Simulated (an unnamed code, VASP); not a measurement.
**Cross-check of CuF between VASP and the unnamed code**

Wanted: the spread between two codes on one cell, functional and k mesh. The cell is generated by rule, not measured, and may not be a known phase. The cell is taken from a series of runs on this material, whose earlier steps may have relaxed, scaled, displaced or heated it; both programs get it as it stands.

Method: plane waves, with VASP 6.6.1 beside it; r2SCAN, in the unnamed code.

The structure was built from a prototype and need not be the compound's stable phase.

## Step 1: The structure

Symmetry: Cmme, No. 67, orthorhombic system. Conventional cell: a = 5.477 Å, b = 10.954 Å, c = 2.738 Å, α = 90.00°, β = 90.00°, γ = 90.00°. Nearest to Cu lie 4 F at 2.25 Å. Cu has 4 F at 2.25 Å nearest. F has 4 Cu at 2.25 Å nearest. Farther neighbours and most contacts between anions are not listed.

## Step 2: unnamed code: single point, r2SCAN

The unnamed code runs on its default PAW (the set named soft_2) files.

A single point takes one fixed geometry, so differences don't come from the geometry; what else differs is listed under the comparison.

input.yaml

```yaml
crystal:
  lattice:
    - [-2.7384665451, 0.0, 0.0]
    - [0.0, 0.0, -5.4769330902]
    - [0.0, -5.4769330902, -2.7384665451]
  atoms:
    - { symbol: Cu, position: [0.0, 0.75, 0.5] }
    - { symbol: Cu, position: [0.0, 0.25, 0.5] }
    - { symbol: Cu, position: [0.0, 0.5, 1.0] }
    - { symbol: Cu, position: [0.0, 1.0, 1.0] }
    - { symbol: F, position: [0.4196630682, 0.625, 0.25] }
    - { symbol: F, position: [0.5803369318, 0.125, 0.25] }
    - { symbol: F, position: [0.5803369318, 0.375, 0.75] }
    - { symbol: F, position: [0.4196630682, 0.875, 0.75] }
kpoints:
  mp_grid: { grid: [12, 6, 6] }
hamiltonian:
  xc: r2scan
scf:
  occupations: { method: methfessel_paxton, width: 0.15 }
output:
  forces: true
  stress: true
  eigenvalues: true
```

Started as:

```console
dft run input.yaml --threads 4 --pin off --max-ram 7168MiB --backend cpu --events-out ev --progress --plain --runs-dir out
```

Numbers of over 12 decimals in the logs are rounded to 6 here.

Log:

```text
Engine: dft, aarch64-unknown-linux-gnu
Pseudopotentials: kind: paw
Pseudopotential: Cu, paw, valence charge 19, recommended cutoff 500 eV (meta_gga), Cu.paw
Pseudopotential: F, paw, valence charge 7, recommended cutoff 500 eV (meta_gga), F.paw
Functional definition: r2SCAN
  parameter k0 = 0.174
  parameter k1 = 0.065
  parameter a1 = 4.9479
  exchange = r2scan_x(k0 = k0, k1 = k1, a1 = a1)
  correlation = r2scan_c
Crystal: 8 atoms, lattice volume = 82.145 Å³
Basis set: ecut = 500 eV, 2031 PW (Γ), exchange–correlation on 80×160×180 points (64 copies of the dense FFT grid, shifted against one another)
Bands: 63, of which v1, the nominal top of the filled ones, is band 52 counted from 1 (51 counted from 0)
Symmetry: 8 space group operations
Space group: Cmme (ITA 67), of the structure as read, at distance tolerance 4.3e-5 Å
k-points: 91 of 432
Non-local potential: Cu, projectors of the file, l = 0: 3, l = 1: 2, l = 2: 3, l = 3: 1
Non-local potential: F, projectors of the file, l = 0: 2, l = 1: 2, l = 2: 1
PAW form: soft (Blöchl's): semilocal exchange-correlation on the pseudo side does not see the compensation charge
PAW frozen core: Cu, regenerated for the run's functional (the file was generated under x = pbe(κ = 0.804, μ = 0.219515), c = pbe(β = 0.066725))
PAW frozen core: F, regenerated for the run's functional (the file was generated under x = pbe(κ = 0.804, μ = 0.219515), c = pbe(β = 0.066725))
PAW one-centre angular grid: Cu, 590 points (default); XC on 160 Gauss nodes
PAW one-centre angular grid: F, 302 points (default); XC on 160 Gauss nodes
Initial density: superposition of atomic densities (neutral atoms: chi_scale 0, normalization atom), corrected by the library's trained network
Initial wavefunctions: pseudopotential atomic-orbital guess
Functional: x = r2scan, c = r2scan; τ floored in thin density (d = 2e-4 eV/Å³)
SCF iter   1: F=—  HF=-29759.729028 eV  |F-HF|=—  |Δ(HF+E_count)|=         —  Δρ=4.39e-2  dr2=8.79e-1  dr2_τ=7.70e-2  ethr=1.77e-3  ⟨swp⟩=4.6  Hψ=17944  notcnv=0  defer=17
preconditioner: auto → Kerker (q_TF=auto, 2.838 Å⁻¹)  [metal: Δε(μ)=0.013 eV  Ē_g=13.357 eV  σ=0.150 eV  W_gap=0.07  n_scr=32 (ndim 8)  ℏωp=34.8 eV  f_vac=0.000  D(μ)=7.23/eV (n_scr^D=90)]
SCF iter   2: F=—  HF=-29759.677894 eV  |F-HF|=—  |Δ(HF+E_count)|=   5.11e-2  S|Δr|=    0.00e0  Δρ=1.32e-2  dr2=7.54e-2  dr2_τ=1.35e-2  ethr=8.46e-4  ⟨swp⟩=2.0  Hψ=8977  notcnv=0  defer=486
SCF iter   3: F=—  HF=-29759.628386 eV  |F-HF|=—  |Δ(HF+E_count)|=   4.95e-2  S|Δr|=    0.00e0  Δρ=1.31e-2  dr2=9.09e-2  dr2_τ=1.67e-3  ethr=7.25e-5  ⟨swp⟩=2.0  Hψ=10488  notcnv=0  defer=486
SCF iter   4: F=—  HF=-29759.624632 eV  |F-HF|=—  |Δ(HF+E_count)|=   3.75e-3  S|Δr|=    0.00e0  Δρ=1.32e-2  dr2=1.06e-1  dr2_τ=8.71e-4  ethr=7.25e-5  ⟨swp⟩=2.0  Hψ=8498  notcnv=0  defer=483
SCF iter   5: F=—  HF=-29759.609044 eV  |F-HF|=—  |Δ(HF+E_count)|=   1.56e-2  S|Δr|=    0.00e0  Δρ=2.91e-3  dr2=5.06e-3  dr2_τ=2.17e-4  ethr=7.25e-5  ⟨swp⟩=2.0  Hψ=7061  notcnv=0  defer=483
SCF iter   6: F=—  HF=-29759.611070 eV  |F-HF|=—  |Δ(HF+E_count)|=   2.03e-3  S|Δr|=    0.00e0  Δρ=1.24e-3  dr2=5.35e-4  dr2_τ=3.02e-5  ethr=4.86e-6  ⟨swp⟩=2.0  Hψ=7076  notcnv=0  defer=483
SCF iter   7: F=—  HF=-29759.611319 eV  |F-HF|=—  |Δ(HF+E_count)|=   2.49e-4  S|Δr|=    0.00e0  Δρ=5.13e-4  dr2=1.04e-4  dr2_τ=1.11e-5  ethr=5.14e-7  ⟨swp⟩=2.0  Hψ=7268  notcnv=0  defer=483
SCF iter   8: F=—  HF=-29759.611288 eV  |F-HF|=—  |Δ(HF+E_count)|=   3.11e-5  S|Δr|=    0.00e0  Δρ=3.29e-4  dr2=7.62e-5  dr2_τ=6.94e-7  ethr=1.00e-7  ⟨swp⟩=2.2  Hψ=7486  notcnv=0  defer=483
SCF iter   9: F=—  HF=-29759.611289 eV  |F-HF|=—  |Δ(HF+E_count)|=   7.72e-7  S|Δr|=    0.00e0  Δρ=1.61e-4  dr2=1.69e-5  dr2_τ=1.28e-7  ethr=7.33e-8  ⟨swp⟩=2.1  Hψ=6789  notcnv=0  defer=483
SCF iter  10: F=—  HF=-29759.611289 eV  |F-HF|=—  |Δ(HF+E_count)|=   3.45e-7  S|Δr|=    0.00e0  Δρ=1.23e-4  dr2=1.03e-5  dr2_τ=6.01e-8  ethr=1.62e-8  ⟨swp⟩=1.0  Hψ=5246  notcnv=0  defer=483
SCF iter  11: F=—  HF=-29759.611289 eV  |F-HF|=—  |Δ(HF+E_count)|=   8.03e-7  S|Δr|=    0.00e0  Δρ=3.99e-5  dr2=7.44e-7  dr2_τ=1.74e-8  ethr=9.87e-9  ⟨swp⟩=2.1  Hψ=6370  notcnv=0  defer=483
SCF iter  12: F=—  HF=-29759.611288 eV  |F-HF|=—  |Δ(HF+E_count)|=   1.36e-7  S|Δr|=    0.00e0  Δρ=1.85e-5  dr2=2.18e-7  dr2_τ=3.20e-9  ethr=7.15e-10  ⟨swp⟩=2.0  Hψ=7071  notcnv=0  defer=483
SCF iter  13: F=-29759.611288 eV  HF=-29759.611288 eV  |F-HF|=3.10e-9  |Δ(HF+E_count)|=   4.61e-9  S|Δr|=    0.00e0  Δρ=3.93e-6  dr2=9.04e-9  dr2_τ=4.95e-10  ethr=9.62e-11  ⟨swp⟩=7.6  Hψ=21163  notcnv=0
SCF 1 converged in 13 iterations: F = -29759.611288 eV  dr2 = 9.04e-9
  greatest PAW one-centre occupation: 1.001 electrons in one spin orbital (limit 2), on the Cu atom at site 3 (counted from 0), in its partial waves of l = 1
SCF converged after 13 iterations
Stability not checked: this state was not tested for a lower state beside it, because cold or Methfessel-Paxton smearing, or corrected tetrahedra, fill the levels in a way that the test cannot read (fill_not_monotonic; see scf.lower_state_search)
Free energy (F): -29759.611288 eV
Harris-Foulkes:  -29759.611288 eV  (|F-HF|=3.10e-9)
Internal energy: -29759.645291 eV  (E = F + TS)
E sigma→0 (E₀):  -29759.619789 eV
Entropy (-TS):   0.034003 eV (4.250 meV/atom)
Fermi energy:    11.369677 eV
--- Per-component energies (eV) ---
  E_band       = -1796.062749
  E_kinetic    = 2035.250778
  E_local      = -19623.993796  (includes V_loc(G=0)·N_el)
  E_nonlocal   = 1975.909688
  E_hartree    = 8548.048737
  E_xc         = -638.232811
  E_vxc        = -938.159873  (∫ρ·V_xc dr)
  E_paw        = -7612.429292  (= ΣΔE_a)
  E_vpaw       = -2406.302018  (= ΣTr[D̂ρ^β])
  E_aug_tail   = 0.005325  (compensation charges beyond the density's cutoff)
  E_vtau       = 65.130294  (kinetic-family band-sum trace: ∫τ·v_τ [+ j·A + Jᵃ·Aᵃ] dr)
  E_ewald      = -14442.873922
  E_core_change = -1.329998  (= ΣΔE_core)
  E_smearing   = 0.034003  (= −TS)
  E_closure    = -0.000000  (closes the sum)
  Σ components = -29759.611288   (vs F -29759.611288, Δ=0.00e0)
--- Forces (eV/Å), atoms counted from 1 ---
  atom   1  Cu     0.00000000     0.00000000     0.00000000
  atom   2  Cu     0.00000000     0.00000000     0.00000000
  atom   3  Cu     0.00000000     0.00000000     0.00000000
  atom   4  Cu     0.00000000     0.00000000     0.00000000
  atom   5  F      0.16292851     0.02019349     0.00000000
  atom   6  F     -0.16292851     0.02019349     0.00000000
  atom   7  F     -0.16292851    -0.02019349     0.00000000
  atom   8  F      0.16292851    -0.02019349     0.00000000
  max |Σ_I F_I| component: 2.78e-17 eV/Å
--- Stress (GPa, compression-positive) ---
        1.580964       0.000000       0.000000
        0.000000       1.532622       0.000000
        0.000000       0.000000       1.444364
  P = ⅓ Tr σ = 1.5193 GPa (15.193 kbar)
--- Band table (eV; the first three rows and the last of 91) ---
  k-point 0: bands = [... 48 lower, 11.0496, 11.0742, 11.0878, 11.1595, 11.2797, 16.1981, 16.5730, 16.5748, ... 7 higher]
  k-point 1: bands = [... 48 lower, 11.0338, 11.0506, 11.1697, 11.1835, 11.2561, 14.8603, 16.5975, 16.6224, ... 7 higher]
  k-point 2: bands = [... 48 lower, 11.0487, 11.1952, 11.2226, 11.3080, 11.3638, 13.4951, 16.4421, 16.6830, ... 7 higher]
  k-point 90: bands = [... 48 lower, 11.1834, 11.1957, 11.2896, 11.3454, 16.5709, 16.6319, 16.8804, 17.3211, ... 7 higher]
```

It took 16 s on 4 threads of Arm Neoverse V1, shared host.

The run ends at a pressure of 1.52 GPa, with forces up to 0.16 eV/Å.

## Step 3: VASP: single point, r2SCAN

The same cell, functional, mesh and smearing now go to VASP, with its own data sets.

Lines of VASP's logs that name or quote its potential files are left out.

INCAR

```
SYSTEM = CuF
PREC = Accurate
ENCUT = 660
EDIFF = 1E-06
NELM = 120
ISMEAR = 1
SIGMA = 0.15
LREAL = .FALSE.
ALGO = Normal
METAGGA = R2SCAN
LASPH = .TRUE.
NBANDS = 44
LORBIT = 11
LWAVE = .FALSE.
LCHARG = .FALSE.
ISIF = 2
GGA_COMPAT = .FALSE.
LMIXTAU = .TRUE.
KPAR = 2
```

POSCAR

```
CuF
1.0
   -2.7384665451      0.0000000000      0.0000000000
    0.0000000000      0.0000000000     -5.4769330902
    0.0000000000     -5.4769330902     -2.7384665451
Cu F
4 4
Direct
    0.0000000000      0.7500000000      0.5000000000
    0.0000000000      0.2500000000      0.5000000000
    0.0000000000      0.5000000000      0.0000000000
    0.0000000000      0.0000000000      0.0000000000
    0.4196630682      0.6250000000      0.2500000000
    0.5803369318      0.1250000000      0.2500000000
    0.5803369318      0.3750000000      0.7500000000
    0.4196630682      0.8750000000      0.7500000000
```

KPOINTS

```
Automatic mesh
0
Gamma
12 6 6
0 0 0
```

Potentials, in the order of the species: Cu and F (PBE family, release 64).

Started as:

```console
mpirun -np 2 vasp_std
```

Log:

```text
[banner, memory and clock lines left out]
running    2 mpi-ranks, on    1 nodes
 distrk:  each k-point on    1 cores,    2 groups
 distr:  one band on    1 cores,    1 groups

 POSCAR found type information on POSCAR CuF
 POSCAR found :  2 types and       8 ions
|                                                                             |
|               ----> ADVICE to this user running VASP <----                  |
|                                                                             |
|     You enforced a specific xc type in the INCAR file but a different       |
|     [... a line on the potential file left out ...]
|     I HOPE YOU KNOW WHAT YOU ARE DOING!                                     |
|                                                                             |

 LDA part: xc-table for (None), standard interpolation
 POSCAR, INCAR and KPOINTS ok, starting setup
 FFT: planning ... GRIDC
 FFT: planning ... GRID_SOFT
 FFT: planning ... GRID
 WAVECAR not read
 entering main loop
       N       E                     dE             d eps       ncg     rms          rms(c)
DAV:   1     0.987864336259E+03    0.98786E+03   -0.39990E+04  8268   0.322E+03
DAV:   2     0.134081470520E+03   -0.85378E+03   -0.81355E+03  8064   0.674E+02
DAV:   3    -0.651986031509E+02   -0.19928E+03   -0.19165E+03  9672   0.320E+02
DAV:   4    -0.821502637096E+02   -0.16952E+02   -0.16468E+02 12280   0.101E+02
DAV:   5    -0.824000491942E+02   -0.24979E+00   -0.24895E+00 12048   0.159E+01    0.126E+01
DAV:   6    -0.701731221689E+02    0.12227E+02   -0.42126E+01 11488   0.978E+01    0.115E+01
DAV:   7    -0.609488557551E+02    0.92243E+01   -0.80029E+00 10768   0.550E+01    0.444E+00
DAV:   8    -0.622651142193E+02   -0.13163E+01   -0.25067E+00 11516   0.245E+01    0.160E+00
DAV:   9    -0.631422330715E+02   -0.87712E+00   -0.77509E-01 11596   0.173E+01    0.179E+00
DAV:  10    -0.627138306957E+02    0.42840E+00   -0.24181E-01 11688   0.936E+00    0.132E+00
DAV:  11    -0.630844105517E+02   -0.37058E+00   -0.38945E-01 11652   0.751E+00    0.686E-01
DAV:  12    -0.630598408839E+02    0.24570E-01   -0.39443E-02 10904   0.205E+00    0.319E-01
DAV:  13    -0.630794752853E+02   -0.19634E-01   -0.67462E-03 11228   0.107E+00    0.164E-01
DAV:  14    -0.630797764446E+02   -0.30116E-03   -0.59041E-03 12400   0.951E-01    0.974E-02
DAV:  15    -0.630792596754E+02    0.51677E-03   -0.43133E-03 10300   0.973E-01    0.112E-01
DAV:  16    -0.630797890933E+02   -0.52942E-03   -0.17004E-03 11064   0.554E-01    0.313E-02
DAV:  17    -0.630803206187E+02   -0.53153E-03   -0.25364E-04 11048   0.212E-01    0.146E-02
DAV:  18    -0.630803072537E+02    0.13365E-04   -0.29973E-05 10228   0.964E-02    0.903E-03
DAV:  19    -0.630803273884E+02   -0.20135E-04   -0.77268E-06  9124   0.338E-02    0.110E-03
DAV:  20    -0.630803287032E+02   -0.13148E-05   -0.16078E-06  5528   0.153E-02    0.123E-03
DAV:  21    -0.630803288425E+02   -0.13931E-06   -0.32600E-07  4564   0.899E-03
   1 F= -.63080329E+02 E0= -.63091598E+02  d E =0.338078E-01
```

OUTCAR, selected parts (step 3):

```text
ion  position               nearest neighbor table
   1  0.000  0.750  0.500-   5 2.25   6 2.25   7 2.25   8 2.25   2 2.74   3 2.74   4 2.74   2 2.74

  LATTYP: Found a base centered orthorhombic cell.
 ALAT       =     5.4769330902
 B/A-ratio  =     2.0000000000
 C/A-ratio  =     0.5000000000

 Subroutine GETGRP returns: Found  8 space group operations
 (whereof  4 operations were pure point group operations)

The static configuration has the point symmetry C_2h.
 The point group associated with its full space group is D_2h.

 Found     91 irreducible k-points:

   k-points           NKPTS =     91   k-points in BZ     NKDIM =     91   number of bands    NBANDS=     44

   dimension x,y,z NGX =    24 NGY =   48 NGZ =   54
   dimension x,y,z NGXF=    48 NGYF=   96 NGZF=  108

   ENCUT  =  660.0 eV  48.51 Ry    6.96 a.u.   5.74 11.47 12.83*2*pi/ulx,y,z

   NELECT =      72.0000    total number of electrons

 k-points in reciprocal lattice and weights: Automatic mesh
   0.00000000  0.00000000  0.00000000       0.002
   0.08333333  0.00000000  0.00000000       0.005
   0.16666667  0.00000000  0.00000000       0.005
   0.25000000  0.00000000  0.00000000       0.005
   0.33333333  0.00000000  0.00000000       0.005
   0.41666667  0.00000000  0.00000000       0.005
   0.50000000  0.00000000  0.00000000       0.002
   0.00000000  0.16666667  0.00000000       0.009
   0.08333333  0.16666667  0.00000000       0.019
[...]
0.41666667  0.00000000  0.50000000       0.005
   0.50000000  0.00000000  0.50000000       0.002

 average (electrostatic) potential at core
       1 -69.8755       2 -69.8755       3 -69.9035       4 -69.9035       5 -79.6062
       6 -79.6062       7 -79.6062       8 -79.6062

 E-fermi :   4.9299

 k-point     1 :       0.0000    0.0000    0.0000
  band No.  band energies     occupation
    ...
     33       4.6088      2.00988
     34       4.6343      2.01756
     35       4.6477      2.02302
     36       4.7162      2.06166
     37       4.8365      1.85981
     38       9.7255      0.00000
     39      10.1057      0.00000
     40      10.1097      0.00000
     41      10.2405      0.00000
     42      11.7086      0.00000
    ...

 k-point     2 :       0.0833    0.0000    0.0000
  band No.  band energies     occupation
    ...
     33       4.6115      2.01055
     34       4.6596      2.02870
     35       4.6732      2.03610
     36       4.6975      2.05081
     37       4.8194      1.94407
     38      10.0194      0.00000
     39      10.1209      0.00000
     40      10.1246      0.00000
     41      10.2197      0.00000
     42      11.8132      0.00000
    ...

 k-point     3 :       0.1667    0.0000    0.0000
  band No.  band energies     occupation
    ...
     33       4.5974      2.00747
     34       4.6881      2.04500
     35       4.7578      2.06886
     36       4.7894      2.03447
     37       4.8351      1.86802
     38      10.1760      0.00000
     39      10.1773      0.00000
     40      10.1784      0.00000
     41      10.7863      0.00000
     42      12.0889      0.00000
    ...

  Total        0.7287932      0.7218595      0.6837601      0.0000000      0.0000000      0.0000000
  in kB       14.2145331     14.0792965     13.3361974      0.0000000      0.0000000      0.0000000
  external PRESSURE =      13.8766757 kB  Pullay stress =       0.0000000 kB

  energy-cutoff  :      660.00
  volume of cell :       82.15
      direct lattice vectors                 reciprocal lattice vectors
    -2.738466545  0.000000000  0.000000000    -0.365167872  0.000000000  0.000000000
     0.000000000  0.000000000 -5.476933090     0.000000000  0.091291968 -0.182583936
     0.000000000 -5.476933090 -2.738466545     0.000000000 -0.182583936  0.000000000

 POSITION                                       TOTAL-FORCE (eV/Angst)
 -----------------------------------------------------------------------------------
      0.00000     -2.73847     -5.47693        -0.000000      0.000000     -0.000000
      0.00000     -2.73847     -2.73847         0.000000      0.000000      0.000000
      0.00000      0.00000     -2.73847         0.000000      0.000000     -0.000000
      0.00000      0.00000      0.00000         0.000000      0.000000     -0.000000
     -1.14923     -1.36923     -4.10770         0.143136      0.019786     -0.000000
     -1.58923     -1.36923     -1.36923        -0.143136      0.019786     -0.000000
     -1.58923     -4.10770     -4.10770        -0.143136     -0.019786      0.000000
     -1.14923     -4.10770     -6.84617         0.143136     -0.019786      0.000000
 -----------------------------------------------------------------------------------
    total drift:                               -0.000000     -0.000000     -0.000000

  FREE ENERGIE OF THE ION-ELECTRON SYSTEM (eV)
  ---------------------------------------------------
  free  energy   TOTEN  =       -63.0803288425 eV

  energy  without entropy=      -63.1141366096  energy(sigma->0) =      -63.09159810

 total charge
# of ion       s       p       d       tot
------------------------------------------
    1        0.201   0.160   9.456   9.818
    2        0.201   0.160   9.456   9.818
    3        0.206   0.158   9.452   9.817
    4        0.206   0.158   9.452   9.817
    5        1.748   4.322   0.000   6.070
    6        1.748   4.322   0.000   6.070
    7        1.748   4.322   0.000   6.070
    8        1.748   4.322   0.000   6.070
--------------------------------------------------
tot          7.808  17.923  37.817  63.548

[... 3 further parts left out ...]
```

This run has no spin polarisation, so a moment on Cu, if there is one, isn't seen. Oxides and halides of Cu are often magnetic insulators, and a metal at this level, without U or exact exchange, may be an artefact.

## Step 4: Side by side

Known differences besides the potentials themselves: VASP keeps PBE cores, the unnamed code makes them for the functional; the data sets hold 104 valence electrons in the unnamed code (on its default PAW (the set named soft_2) files) and 72 in VASP; the cutoff is 500 eV in the unnamed code and 660 eV in VASP. Total energies have different zeros and are not compared.

The two programs side by side:

```
      quantity  unnamed  VASP  difference
pressure (GPa)    1.52  1.39       +0.13
```

Forces (eV/Å; atoms numbered as in POSCAR):

```
atom        unnamed x, y, z           VASP x, y, z
 Cu1    0.000, 0.000, 0.000    0.000, 0.000, 0.000
 Cu2    0.000, 0.000, 0.000    0.000, 0.000, 0.000
 Cu3    0.000, 0.000, 0.000    0.000, 0.000, 0.000
 Cu4    0.000, 0.000, 0.000    0.000, 0.000, 0.000
  F5    0.163, 0.020, 0.000    0.143, 0.020, 0.000
  F6   -0.163, 0.020, 0.000   -0.143, 0.020, 0.000
  F7  -0.163, -0.020, 0.000  -0.143, -0.020, 0.000
  F8   0.163, -0.020, 0.000   0.143, -0.020, 0.000
```

The forces differ by 8.1 meV/Å r.m.s., which is 13.7 % of the r.m.s. force of 0.059 eV/Å (both taken over all components).

## Step 5: Summary of results

| Item | Value |
| --- | --- |
| r.m.s. force difference (single point, r2SCAN) | 8.1 meV/Å |

What this shows: The r.m.s. force difference is 8.1 meV/Å (single point, r2SCAN), within the 12 meV/Å picked in this series as the mark of a large difference. The data sets hold unlike numbers of valence electrons (104 in the unnamed code and 72 in VASP), so part of the differences may come from the potentials. How closely two codes agree says nothing of how well the functional describes the real material.

[Lines on the potential files, build, host, timing and source positions are cut from VASP's logs without a mark.]

[Logs are printed without paths, hosts, clocks, repeated set-up lines and the standing remarks that a program may print on its own settings, such as how far it seeks lower states.]

[Hosts, paths, dates, database ids (printed as entryN), source tags and the programs' standing remarks are cut or masked in the printed files.]

[VASP runs that did not converge can be left out without a line of their own.]
